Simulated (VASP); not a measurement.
Data:

```
Fe2Si
1.0
    3.89994     0.00000     0.00000
   -1.94997     3.37745     0.00000
    0.00000     0.00000     4.81744
Fe Si
4 2
Direct
  0.33333   0.66667   0.67907
  0.66667   0.33333   0.32093
  0.00000   0.00000   0.50000
  0.00000   0.00000   0.00000
  0.66667   0.33333   0.81882
  0.33333   0.66667   0.18118
```

Computed with PBEsol GGA, VASP's PBE PAW potentials (set 64) (plane waves; VASP). Settings: 300 eV cut-off, 5×5×4 Γ-centred mesh, Fermi-Dirac smearing of 0.050 eV, potentials Fe Si.

At this cut-off the stress carries a Pulay error, which pulls relaxed volumes low. The run has a spin-polarised start.

**Question.** What does the run give for the cell moment, energy per atom (σ→0), pressure, largest force, band gap (on the k-mesh) with the smallest direct gap where there is one?

**Answer.** 
```json
{
 "band gap (on the k-mesh)": "none (metal, semimetal or under 0.01 eV)",
 "cell_moment": "4.11 μB",
 "energy per atom (σ→0)": "-8347 meV/atom",
 "pressure": "-3.85 GPa",
 "largest_force": "0.066 eV/Å"
}
```

**Question.** Give the moment on each site (PAW-sphere projection).

**Answer.** 
| site | moment (μB) |
|---|---|
| Fe1 | 0.72 |
| Fe2 | 0.72 |
| Fe3 | 2.56 |
| Fe4 | 0.16 |
| Si5 | -0.02 |
| Si6 | -0.02 |

The structure comes from a computed database's Fe2Si entry; how it stands against other phases isn't given here. The cell was not relaxed at this level. The k-mesh is coarse (spacing up to 0.37 per Å, 2π included), so the numbers may not be converged in it.
